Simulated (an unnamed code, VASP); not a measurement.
# InTe: VASP beside the unnamed code, part 2 of 2

Aim: how closely do two programs agree when they are given the same cell, functional and k mesh? The cell is taken from a series of runs on this material, whose earlier steps may have relaxed, scaled, displaced or heated it; both programs get it as it stands.

VASP 6.6.1 and the unnamed code.

So far: Starting point; VASP: zone-centre phonons, PBE.

## 2. VASP: zone-centre phonons, PBE (continued)

Level of this step: PBE; plane waves and PAW (In_d, Te) (VASP).

Numbers of over 12 decimals in the logs are rounded to 6 here.

Parts of OUTCAR (step 2):

```text
ion  position               nearest neighbor table
   1  0.332  0.664  0.360-   2 2.83   3 2.89   3 2.90   3 2.90
   2  0.332  0.664  0.278-   1 2.83   4 2.89   4 2.90   4 2.90
   3  0.668  0.336  0.399-   1 2.89   1 2.90   1 2.90
   4  0.668  0.336  0.238-   2 2.89   2 2.90   2 2.90

  LATTYP: Found a base centered orthorhombic cell.
 ALAT       =     4.4709041289
 B/A-ratio  =     1.6980890270
 C/A-ratio  =     7.7165617972

 Subroutine GETGRP returns: Found  4 space group operations
 (whereof  2 operations were pure point group operations)

The static configuration has the point symmetry C_1h.
 The point group associated with its full space group is C_2v.

 Found     25 irreducible k-points:

   k-points           NKPTS =     25   k-points in BZ     NKDIM =     25   number of bands    NBANDS=     25

   dimension x,y,z NGX =    36 NGY =   32 NGZ =  252
   dimension x,y,z NGXF=    72 NGYF=   64 NGZF=  504

   ENCUT  =  500.0 eV  36.75 Ry    6.06 a.u.   8.15  8.03 62.90*2*pi/ulx,y,z

   NELECT =      38.0000    total number of electrons

 k-points in reciprocal lattice and weights: Automatic mesh
   0.00000000  0.00000000  0.00000000       0.012
   0.11111111  0.00000000  0.00000000       0.049
   0.22222222 -0.00000000  0.00000000       0.049
   0.33333333 -0.00000000  0.00000000       0.049
   0.44444444 -0.00000000  0.00000000       0.049
   0.00000000  0.11111111  0.00000000       0.025
   0.11111111  0.11111111  0.00000000       0.049
   0.22222222  0.11111111  0.00000000       0.049
   0.33333333  0.11111111  0.00000000       0.049
[...]
0.00000000  0.44444444  0.00000000       0.025
   0.11111111  0.44444444  0.00000000       0.025

 average (electrostatic) potential at core
       1-103.8842       2-103.8842       3 -96.7283       4 -96.7283

  Total       -0.8193243     -0.2090272      0.0151360     -0.0000000      0.0000000      0.0000000
  in kB       -2.2419506     -0.5719698      0.0414173     -0.0000000      0.0000000      0.0000000
  external PRESSURE =      -0.9241677 kB  Pullay stress =       0.0000000 kB

  energy-cutoff  :      500.00
  volume of cell :      585.52
      direct lattice vectors                 reciprocal lattice vectors
     4.470904129  0.000000000  0.000000000     0.223668406  0.131717715  0.000000000
    -2.235452064  3.795996621  0.000000000     0.000000000  0.263435429  0.000000000
     0.000000000  0.000000000 34.500008000     0.000000000  0.000000000  0.028985501

 POSITION                                       TOTAL-FORCE (eV/Angst)
 -----------------------------------------------------------------------------------
      0.00000      2.52206     12.41288         0.000000      0.000081     -0.009753
      0.00000      2.52206      9.58712         0.000000      0.000081      0.009753
      2.23545      1.27394     13.77249        -0.000000     -0.000081      0.011916
      2.23545      1.27394      8.22751        -0.000000     -0.000081     -0.011916
 -----------------------------------------------------------------------------------
    total drift:                                0.000028      0.000494      0.000000

 Eigenvectors and eigenvalues of the dynamical matrix
 ----------------------------------------------------

   1 f  =    5.738067 THz    36.053336 2PiTHz  191.401301 cm-1    23.730726 meV
             X         Y         Z           dx          dy          dz
      0.000000  2.522058 12.412880    -0.000000   -0.010469   -0.655296
      0.000000  2.522058  9.587120    -0.000000   -0.010469    0.655296
      2.235452  1.273938 13.772493     0.000000    0.009943    0.265289
      2.235452  1.273938  8.227507     0.000000    0.009943   -0.265289

   2 f  =    4.483188 THz    28.168699 2PiTHz  149.543045 cm-1    18.540966 meV
             X         Y         Z           dx          dy          dz
      0.000000  2.522058 12.412880    -0.000000   -0.029850   -0.513068
      0.000000  2.522058  9.587120     0.000000    0.029850   -0.513068
      2.235452  1.273938 13.772493     0.000000    0.031430    0.484647
      2.235452  1.273938  8.227507    -0.000000   -0.031430    0.484647

   3 f  =    3.999363 THz    25.128740 2PiTHz  133.404394 cm-1    16.540029 meV
             X         Y         Z           dx          dy          dz
      0.000000  2.522058 12.412880    -0.000000   -0.511900    0.016288
      0.000000  2.522058  9.587120    -0.000000   -0.511900   -0.016288
      2.235452  1.273938 13.772493     0.000000    0.487535    0.001760
      2.235452  1.273938  8.227507     0.000000    0.487535   -0.001760

   4 f  =    3.974843 THz    24.974672 2PiTHz  132.586475 cm-1    16.438620 meV
             X         Y         Z           dx          dy          dz
      0.000000  2.522058 12.412880     0.512917   -0.000000    0.000000
      0.000000  2.522058  9.587120     0.512917   -0.000000   -0.000000
      2.235452  1.273938 13.772493    -0.486740    0.000000    0.000000
      2.235452  1.273938  8.227507    -0.486740    0.000000   -0.000000

   5 f  =    3.867539 THz    24.300465 2PiTHz  129.007217 cm-1    15.994849 meV
             X         Y         Z           dx          dy          dz
      0.000000  2.522058 12.412880     0.000000    0.502443   -0.031575
      0.000000  2.522058  9.587120    -0.000000   -0.502443   -0.031575
      2.235452  1.273938 13.772493    -0.000000   -0.495655    0.029662
      2.235452  1.273938  8.227507     0.000000    0.495655    0.029662

   6 f  =    3.832697 THz    24.081546 2PiTHz  127.845014 cm-1    15.850754 meV
             X         Y         Z           dx          dy          dz
      0.000000  2.522058 12.412880     0.504049   -0.000000    0.000000
      0.000000  2.522058  9.587120    -0.504049    0.000000    0.000000
      2.235452  1.273938 13.772493    -0.495918    0.000000   -0.000000
      2.235452  1.273938  8.227507     0.495918   -0.000000   -0.000000

   7 f  =    2.350929 THz    14.771320 2PiTHz   78.418537 cm-1     9.722655 meV
             X         Y         Z           dx          dy          dz
      0.000000  2.522058 12.412880    -0.000000    0.005354    0.265182
      0.000000  2.522058  9.587120    -0.000000    0.005354   -0.265182
      2.235452  1.273938 13.772493     0.000000   -0.005604    0.655453
      2.235452  1.273938  8.227507     0.000000   -0.005604   -0.655453

   8 f  =    0.936917 THz     5.886824 2PiTHz   31.252192 cm-1     3.874776 meV
             X         Y         Z           dx          dy          dz
      0.000000  2.522058 12.412880    -0.495918   -0.000000   -0.000000
      0.000000  2.522058  9.587120     0.495918    0.000000   -0.000000
      2.235452  1.273938 13.772493    -0.504049   -0.000000    0.000000
      2.235452  1.273938  8.227507     0.504049    0.000000    0.000000

   9 f  =    0.894438 THz     5.619921 2PiTHz   29.835250 cm-1     3.699098 meV
             X         Y         Z           dx          dy          dz
      0.000000  2.522058 12.412880    -0.000000    0.496648    0.001746
      0.000000  2.522058  9.587120     0.000000   -0.496648    0.001746
      2.235452  1.273938 13.772493    -0.000000    0.503327   -0.000204
      2.235452  1.273938  8.227507     0.000000   -0.503327   -0.000204

  10 f/i=    0.000760 THz     0.004775 2PiTHz    0.025348 cm-1     0.003143 meV
             X         Y         Z           dx          dy          dz
      0.000000  2.522058 12.412880     0.486740   -0.000000    0.000000
      0.000000  2.522058  9.587120     0.486740   -0.000000    0.000000
      2.235452  1.273938 13.772493     0.512917   -0.000000    0.000000
      2.235452  1.273938  8.227507     0.512917   -0.000000    0.000000

  11 f/i=    0.008087 THz     0.050815 2PiTHz    0.269767 cm-1     0.033447 meV
             X         Y         Z           dx          dy          dz
      0.000000  2.522058 12.412880     0.000000    0.487668    0.000118
      0.000000  2.522058  9.587120     0.000000    0.487668   -0.000118
      2.235452  1.273938 13.772493     0.000000    0.512035    0.000347
      2.235452  1.273938  8.227507     0.000000    0.512035   -0.000347

  12 f/i=    0.009591 THz     0.060261 2PiTHz    0.319914 cm-1     0.039664 meV
             X         Y         Z           dx          dy          dz
      0.000000  2.522058 12.412880    -0.000000   -0.000653    0.485553
      0.000000  2.522058  9.587120    -0.000000    0.000653    0.485553
      2.235452  1.273938 13.772493    -0.000000   -0.000831    0.514040
      2.235452  1.273938  8.227507    -0.000000    0.000831    0.514040

 ELASTIC MODULI CONTR FROM IONIC RELAXATION (kBar)
 Direction    XX          YY          ZZ          XY          YZ          ZX
 --------------------------------------------------------------------------------
 XX         -53.2593    -22.7384    -42.2981     -0.0000     -0.0000      0.0000
 YY         -22.7384    -54.1082    -41.9970     -0.0000     -0.0000     -0.0000
 ZZ         -42.2981    -41.9970   -158.2439     -0.0000     -0.0000     -0.0000
 XY          -0.0000     -0.0000     -0.0000    -11.4170      0.0000     -0.0000
 YZ          -0.0000     -0.0000     -0.0000      0.0000    -36.6467     -0.0000
 ZX           0.0000     -0.0000     -0.0000     -0.0000     -0.0000    -72.6410
 --------------------------------------------------------------------------------
```

## 3. The unnamed code: zone-centre phonons, PBE

The unnamed code runs on its PAW soft_1 files.

The same cell, functional and mesh now go to the unnamed code, which takes its cutoff from its data sets.

File input.yaml:

```yaml
crystal:
  lattice:
    - [4.4709041289, 0.0, 0.0]
    - [-2.2354520644, 3.7959966211, 0.0]
    - [0.0, 0.0, 34.500008]
  atoms:
    - { symbol: In, position: [0.3321997551, 0.6643995101, 0.3597935318] }
    - { symbol: In, position: [0.3321997551, 0.6643995101, 0.2778874797] }
    - { symbol: Te, position: [0.6678002449, 0.3356004899, 0.3992026147] }
    - { symbol: Te, position: [0.6678002449, 0.3356004899, 0.2384783968] }
  periodic: [true, true, false]
kpoints:
  mp_grid: { grid: [9, 9, 1] }
hamiltonian:
  xc: pbe
  pseudopotentials: { kind: paw, paw: { folder: soft_1 } }
scf:
  occupations: { method: fixed }
output:
  eigenvalues: true
phonons:
  method: dfpt
```

On the command line:

```console
> dft run input.yaml --threads 4 --pin off --max-ram 16384MiB --backend cpu --events-out ev --progress --plain --runs-dir out
```

What it wrote:

```text
Warning: crystal.symmetry: narrowed to the stabiliser of the run's FFT grids — unitary ops 4 → 2. A phonons.method: dfpt run fills in the rows of the dynamical matrix that it does not solve by its symmetry operations, which is exact only for operations that map its FFT grids onto themselves: filled in by any other, the frequencies could depend on the order in which like atoms are typed, or, by more than the grids' own error, on where the crystal sits among the grids' points. Excluded: 2 operations. The run can therefore solve more perturbations, solve them on more k-points, or both, and cost more. [rest of the remark cut]
Engine: dft, x86_64-unknown-linux-gnu
Pseudopotentials: kind: paw
Pseudopotential: In, paw, valence charge 13, recommended cutoff 420 eV (normal), soft_1/In.paw
Pseudopotential: Te, paw, valence charge 16, recommended cutoff 420 eV (normal), soft_1/Te.paw
Functional definition: PBE
  parameter kappa = 0.804
  parameter beta = 0.066725
  exchange = pbe_x(kappa = kappa, mu = beta*pi^2/3)
  correlation = pbe_c(beta = beta)
Crystal: 4 atoms, lattice volume = 585.518 Å³
Basis set: ecut = 420 eV, 11497 PW (Γ), exchange–correlation on 60×60×480 points (8 copies of the dense FFT grid, shifted against one another)
Bands: 35, of which v1, the nominal top of the filled ones, is band 29 counted from 1 (28 counted from 0)
Symmetry: 4 space group operations
k-points: 25 of 81 (irreducible under 2 space group operations, time reversal used)
Non-local potential: In, projectors of the file, l = 0: 2, l = 1: 2, l = 2: 2, l = 3: 1
Non-local potential: Te, projectors of the file, l = 0: 2, l = 1: 2, l = 2: 2, l = 3: 1
PAW form: soft (Blöchl's): semilocal exchange-correlation on the pseudo side does not see the compensation charge
PAW one-centre angular grid: In, 590 points (default); XC on 64 Gauss nodes
PAW one-centre angular grid: Te, 590 points (default); XC on 64 Gauss nodes
Initial density: superposition of atomic densities (neutral atoms: chi_scale 0, normalization atom)
Initial wavefunctions: pseudopotential atomic-orbital guess
Functional: x = pbe(κ = 0.804, μ = 0.219515), c = pbe(β = 0.066725)
iter 1 solved again at ethr=1.62e-3 eV; its pass at ethr=3.10e-3 eV (dr2=9.42e-1 eV) is discarded
SCF iter   1: F=—  HF=-25157.466816 eV  |F-HF|=—  |Δ(HF+E_count)|=         —  Δρ=1.01e-2  dr2=9.44e-1  ethr=1.62e-3  ⟨swp⟩=1.2  Hψ=4721  notcnv=0  defer=97
preconditioner: auto → Resta (q_TF=auto, 1.856 Å⁻¹)  ε∞=1.5  [insulator: Δε(μ)=1.225 eV  Ē_g=12.798 eV  n_scr=74 (ndim 8)  ℏωp=9.5 eV  f_vac=0.720  ε∞_Penn≈1.5  vacuum switching on, ρ_ref=1.2e-2 e/Å³]
SCF iter   2: F=—  HF=-25157.315562 eV  |F-HF|=—  |Δ(HF+E_count)|=   1.51e-1  Δρ=5.58e-3  dr2=2.92e-1  ethr=1.62e-3  ⟨swp⟩=3.8  Hψ=1515  notcnv=0  defer=100
SCF iter   3: F=—  HF=-25157.316126 eV  |F-HF|=—  |Δ(HF+E_count)|=   5.64e-4  Δρ=3.01e-3  dr2=1.95e-1  ethr=5.03e-4  ⟨swp⟩=4.1  Hψ=1819  notcnv=0  defer=100
SCF iter   4: F=—  HF=-25157.288014 eV  |F-HF|=—  |Δ(HF+E_count)|=   2.81e-2  Δρ=8.98e-4  dr2=4.00e-3  ethr=3.36e-4  ⟨swp⟩=3.0  Hψ=1076  notcnv=0  defer=100
SCF iter   5: F=—  HF=-25157.290378 eV  |F-HF|=—  |Δ(HF+E_count)|=   2.36e-3  Δρ=3.39e-4  dr2=7.86e-4  ethr=6.90e-6  ⟨swp⟩=3.4  Hψ=1959  notcnv=0  defer=100
SCF iter   6: F=—  HF=-25157.290309 eV  |F-HF|=—  |Δ(HF+E_count)|=   6.94e-5  Δρ=1.48e-4  dr2=8.57e-5  ethr=1.36e-6  ⟨swp⟩=2.4  Hψ=1429  notcnv=0  defer=100
SCF iter   7: F=—  HF=-25157.290374 eV  |F-HF|=—  |Δ(HF+E_count)|=   6.48e-5  Δρ=4.14e-5  dr2=1.87e-5  ethr=1.48e-7  ⟨swp⟩=3.0  Hψ=1755  notcnv=0  defer=100
SCF iter   8: F=—  HF=-25157.290372 eV  |F-HF|=—  |Δ(HF+E_count)|=   2.37e-6  Δρ=1.32e-5  dr2=1.86e-6  ethr=3.22e-8  ⟨swp⟩=3.1  Hψ=1892  notcnv=0  defer=100
SCF iter   9: F=—  HF=-25157.290469 eV  |F-HF|=—  |Δ(HF+E_count)|=   9.78e-5  Δρ=2.58e-6  dr2=4.13e-8  ethr=3.21e-9  ⟨swp⟩=2.7  Hψ=1482  notcnv=0  defer=99
SCF iter  10: F=—  HF=-25157.290469 eV  |F-HF|=—  |Δ(HF+E_count)|=   7.46e-9  Δρ=9.18e-7  dr2=5.80e-9  ethr=7.12e-11  ⟨swp⟩=3.2  Hψ=2082  notcnv=0  defer=99
SCF iter  11: F=—  HF=-25157.290469 eV  |F-HF|=—  |Δ(HF+E_count)|=  4.77e-10  Δρ=1.68e-7  dr2=1.30e-10  ethr=1.00e-11  ⟨swp⟩=3.6  Hψ=1970  notcnv=0  defer=99
SCF iter  12: F=-25157.290469 eV  HF=-25157.290469 eV  |F-HF|=8.37e-11  |Δ(HF+E_count)|=  9.82e-11  Δρ=4.09e-8  dr2=2.63e-11  ethr=1.00e-12  ⟨swp⟩=28.1  Hψ=8629  notcnv=0
SCF 1 converged in 12 iterations: F = -25157.290469 eV  dr2 = 2.63e-11
  greatest PAW one-centre occupation: 0.998 electrons in one spin orbital (limit 2), on the Te atom at site 2 (counted from 0), in its partial waves of l = 2
DFPT response loops at Γ: preconditioner auto → none (the input reference at scf.mixing.eps_inf says where Resta's filter doesn't serve); β = 0.50; Broyden in place of MSR1
SCF converged after 12 iterations
Free energy (F): -25157.290469 eV
Harris-Foulkes:  -25157.290469 eV  (|F-HF|=8.37e-11)
Internal energy: -25157.290469 eV  (E = F + TS)
E sigma→0 (E₀):  -25157.290469 eV
Fermi energy:    -5.372745 eV
--- Per-component energies (eV) ---
  E_band       = -1386.409287
  E_kinetic    = 777.630552
  E_local      = -113169.554115  (includes V_loc(G=0)·N_el)
  E_nonlocal   = 786.087013
  E_hartree    = 55973.233864
  E_xc         = -528.481000
  E_vxc        = -379.317091  (∫ρ·V_xc dr)
  E_paw        = -17761.710056  (= ΣΔE_a)
  E_vpaw       = -1347.723507  (= ΣTr[D̂ρ^β])
  E_aug_tail   = 0.000495  (compensation charges beyond the density's cutoff)
  E_ewald      = 48765.502780
  E_smearing   = -0.000000  (= −TS)
  E_closure    = -0.000000  (closes the sum)
  Σ components = -25157.290469   (vs F -25157.290469, Δ=0.00e0)
--- Band table (eV; the first three rows and the last of 25) ---
  k-point 0: bands = [... 25 lower, -5.8710, -5.8632, -5.7618, -5.4338, -4.2060, -3.3177, -1.7979 (-1.7979°), -1.7123 (-1.7123°), ... 2 higher]
  k-point 1: bands = [... 25 lower, -6.3625, -6.1360, -6.0018, -5.3727, -3.6690, -2.8712, -1.9793, -1.6278 (-1.6278°), ... 2 higher]
  k-point 2: bands = [... 25 lower, -6.9123, -6.4797, -6.3095, -5.4949, -3.3781, -3.1070, -1.4850, -1.3445 (-1.3444°), ... 2 higher]
  k-point 24: bands = [... 25 lower, -7.5558, -7.2917, -6.7458, -5.9997, -3.0583, -2.5851, -1.8645, -0.9020, ... 2 higher]
  ° read free of the cell's end (the report's vacuum.weakly_bound_levels)
--- Phonons (Γ-DFPT): 12 representative perturbations + reference, on 25 of 81 k-points (Σ response iterations 48) ---
  ASR residual: 4.451e-5 → 0.000e0 eV/Å²; symmetrization residual: 4.212e-5 eV/Å²
  The last average, over the group as it would stand without the narrowing to the FFT grids, took up to 1.785e-5 eV/Å² of the zone centre's force constants
  ASR residual per site (eV/Å²): 4.45e-5 4.20e-5 2.74e-5 1.38e-5
  Γ frequencies (cm⁻¹): 0.00 0.00 0.00 30.95 31.41 78.38 127.71 129.12 132.45 133.49 149.29 191.18
  non-analytic LO–TO correction: not included (Born effective charges unavailable; polar crystals: no LO–TO splitting at Γ)
```

Elapsed: 2.1 min, on 4 threads of Intel Xeon Platinum 8488C (Sapphire Rapids), shared host; peak memory 2.3 GiB.

In the SCF lines HF is the Harris–Foulkes energy and dr2 the Hartree energy of the density residual, in eV; the loop may stop once dr2 is under the threshold and the program's other checks hold. Hψ counts applications of the Hamiltonian.

## 4. Side by side

Known differences besides the potentials themselves: fixed occupations in the unnamed code, narrow Gaussian smearing in VASP; the unnamed code cuts the interaction across the vacuum, VASP repeats the sheet without a dipole correction; the data sets hold 58 valence electrons in the unnamed code (on its PAW soft_1 files) and 38 in VASP; the cutoff is 420 eV in the unnamed code and 500 eV in VASP. Total energies have different zeros and are not compared.

Compared:

```tsv
quantity	unnamed code	VASP	difference
optical mode 1 (cm⁻¹)	30.9	29.8	+1.1
optical mode 2 (cm⁻¹)	31.4	31.3	+0.2
optical mode 3 (cm⁻¹)	78.4	78.4	-0.05 %
optical mode 4 (cm⁻¹)	127.7	127.8	-0.11 %
optical mode 5 (cm⁻¹)	129.1	129.0	+0.09 %
optical mode 6 (cm⁻¹)	132.4	132.6	-0.10 %
optical mode 7 (cm⁻¹)	133.5	133.4	+0.06 %
optical mode 8 (cm⁻¹)	149.3	149.5	-0.17 %
optical mode 9 (cm⁻¹)	191.2	191.4	-0.12 %
```

Modes are paired by rising frequency, not by their patterns, so a pair may set unlike modes beside each other; they are those without the splitting of longitudinal modes. Where the cell holds vacuum, a pressure given here is an average over it and none of the material.

## 5. Summary of results

```yaml
r_m_s_difference_of_the_optical_zone_centre_modes_each_program_s_sorted_by_frequency_zone_centre_phonons_pbe: 0.40 cm⁻¹
```

The r.m.s. difference of the optical zone-centre modes, each program's sorted by frequency is 0.40 cm⁻¹ (zone-centre phonons, PBE). The data sets hold unlike numbers of valence electrons (58 in the unnamed code and 38 in VASP), so part of the differences may come from the potentials. How closely two codes agree says nothing of how well the functional describes the real material.

[Lines on the potential files, build, host, timing and source positions are cut from VASP's logs without a mark.]

[Logs are printed without paths, hosts, clocks, repeated set-up lines and the standing remarks that a program may print on its own settings, such as how far it seeks lower states.]

[Hosts, paths, dates, database ids (printed as entryN), source tags and the programs' standing remarks are cut or masked in the printed files.]

[VASP runs that did not converge can be left out without a line of their own.]
